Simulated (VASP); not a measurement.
All values below come from PBE GGA, VASP's PBE PAW potentials (set 64) (plane waves; VASP).

Input for VASP

### KPOINTS
```
Automatic mesh
0
Gamma
1 1 1
0 0 0
```

INCAR:
```
# general
SYSTEM  = Sn24O47
PREC    = Normal
ENCUT   = 400
LREAL   = Auto   # projection in real space or not
LASPH   = T
ISYM    = 0
NELECT  = 377.0

# electronic loop
EDIFF   = 1E-5   # SCF stop (eV)
NELM    = 100   # most electronic steps
NELMIN  = 4
ALGO    = Fast   # Davidson, then RMM-DIIS
LMAXMIX = 4

# smearing
ISMEAR  = 0   # Gaussian
SIGMA   = 0.05   # width (eV)

# functional
GGA     = PE   # PBE

# spin
ISPIN   = 2
MAGMOM  = 71*0.0423
NUPDOWN = 3

# ions
IBRION  = 2
NSW     = 60
ISIF    = 2   # forces and stress, cell fixed
EDIFFG  = -0.03   # ionic stop

# output
LWAVE   = F
LCHARG  = F
LORBIT  = 10
```

File POSCAR:
```
Sn24O47
1
    9.6498236311     0.0000000000     0.0000000000
    0.0000000000     9.6498236311     0.0000000000
    0.0000000000     0.0000000000     9.7143058054
Sn O
24 47
Direct
  0.0000000000   0.0000000000   0.0000000000
  0.2500000000   0.2500000000   0.1666670000
  0.0000000000   0.0000000000   0.3333330000
  0.2500000000   0.2500000000   0.5000000000
  0.0000000000   0.0000000000   0.6666670000
  0.2500000000   0.2500000000   0.8333330000
  0.0000000000   0.5000000000   0.0000000000
  0.2500000000   0.7500000000   0.1666670000
  0.0000000000   0.5000000000   0.3333330000
  0.2485020000   0.7459170000   0.4987700000
  0.0000000000   0.5000000000   0.6666670000
  0.2500000000   0.7500000000   0.8333330000
  0.5000000000   0.0000000000   0.0000000000
  0.7500000000   0.2500000000   0.1666670000
  0.5000000000   0.0000000000   0.3333330000
  0.7500000000   0.2500000000   0.5000000000
  0.5000000000   0.0000000000   0.6666670000
  0.7500000000   0.2500000000   0.8333330000
  0.5000000000   0.5000000000   0.0000000000
  0.7500000000   0.7500000000   0.1666670000
  0.4988170000   0.4959900000   0.3305980000
  0.7500000000   0.7500000000   0.5000000000
  0.4962070000   0.5012200000   0.6669490000
  0.7500000000   0.7500000000   0.8333330000
  0.1535000000   0.1535000000   0.0000000000
  0.4035000000   0.0965000000   0.1666670000
  0.0965000000   0.4035000000   0.1666670000
  0.3465000000   0.3465000000   0.0000000000
  0.1535000000   0.1535000000   0.3333330000
  0.4035000000   0.0965000000   0.5000000000
  0.0965000000   0.4035000000   0.5000000000
  0.3420490000   0.3487850000   0.3335660000
  0.1535000000   0.1535000000   0.6666670000
  0.4035000000   0.0965000000   0.8333330000
  0.0965000000   0.4035000000   0.8333330000
  0.3467850000   0.3425620000   0.6627510000
  0.1535000000   0.6535000000   0.0000000000
  0.3987060000   0.5968450000   0.1686970000
  0.0965000000   0.9035000000   0.1666670000
  0.3465000000   0.8465000000   0.0000000000
  0.1575680000   0.6572160000   0.3294730000
  0.0965000000   0.9035000000   0.5000000000
  0.3443300000   0.8501430000   0.3288490000
  0.1564160000   0.6552450000   0.6673410000
  0.3999640000   0.5920700000   0.8293730000
  0.0965000000   0.9035000000   0.8333330000
  0.3449660000   0.8423500000   0.6717010000
  0.6535000000   0.1535000000   0.0000000000
  0.9035000000   0.0965000000   0.1666670000
  0.5965000000   0.4035000000   0.1666670000
  0.8465000000   0.3465000000   0.0000000000
  0.6535000000   0.1535000000   0.3333330000
  0.9035000000   0.0965000000   0.5000000000
  0.5976680000   0.3986780000   0.4959120000
  0.8465000000   0.3465000000   0.3333330000
  0.6535000000   0.1535000000   0.6666670000
  0.9035000000   0.0965000000   0.8333330000
  0.5965000000   0.4035000000   0.8333330000
  0.8465000000   0.3465000000   0.6666670000
  0.6535000000   0.6535000000   0.0000000000
  0.9035000000   0.5965000000   0.1666670000
  0.5965000000   0.9035000000   0.1666670000
  0.8465000000   0.8465000000   0.0000000000
  0.6567250000   0.6507760000   0.3345890000
  0.9035000000   0.5965000000   0.5000000000
  0.5965000000   0.9035000000   0.5000000000
  0.8465000000   0.8465000000   0.3333330000
  0.6512010000   0.6567070000   0.6704360000
  0.9035000000   0.5965000000   0.8333330000
  0.5965000000   0.9035000000   0.8333330000
  0.8465000000   0.8465000000   0.6666670000
```

POTCAR, in this order: Sn O (PBE.64 set). Program: vasp_gam.

At this cut-off the stress carries a Pulay error, which pulls relaxed volumes low. The cell is charged, with a uniform compensating background. NUPDOWN holds the cell in an excited high-spin state with three unpaired electrons, so the energy isn't that of the defect's ground state. The supercell is sampled at Γ alone, which is coarse: total energies, pressure and levels can be off, energies of defects by several tenths of an eV.

Q: Predict the energy per atom (σ→0).

A: 
```yaml
energy per atom (σ→0): -6.270 eV/atom
```

### OSZICAR
```
...
  19 F= -.44516836E+03 E0= -.44516836E+03  d E =-.160996E-02  mag=     3.0000
       N       E                     dE             d eps       ncg     rms          rms(c)
DAV:   1    -0.445168042434E+03    0.31376E-03   -0.65880E-01   936   0.200E+00    0.133E-01
RMM:   2    -0.445169231295E+03   -0.11889E-02   -0.13161E-02   912   0.263E-01    0.527E-02
RMM:   3    -0.445169279862E+03   -0.48567E-04   -0.10301E-03   925   0.766E-02    0.346E-02
RMM:   4    -0.445169268928E+03    0.10935E-04   -0.31153E-04   935   0.341E-02    0.985E-03
RMM:   5    -0.445169278033E+03   -0.91057E-05   -0.71255E-05   746   0.140E-02
  20 F= -.44516928E+03 E0= -.44516928E+03  d E =-.922689E-03  mag=     3.0000
```

The cell is a supercell with a defect, built from SnO2 (rutile): vac_O, charge +1.
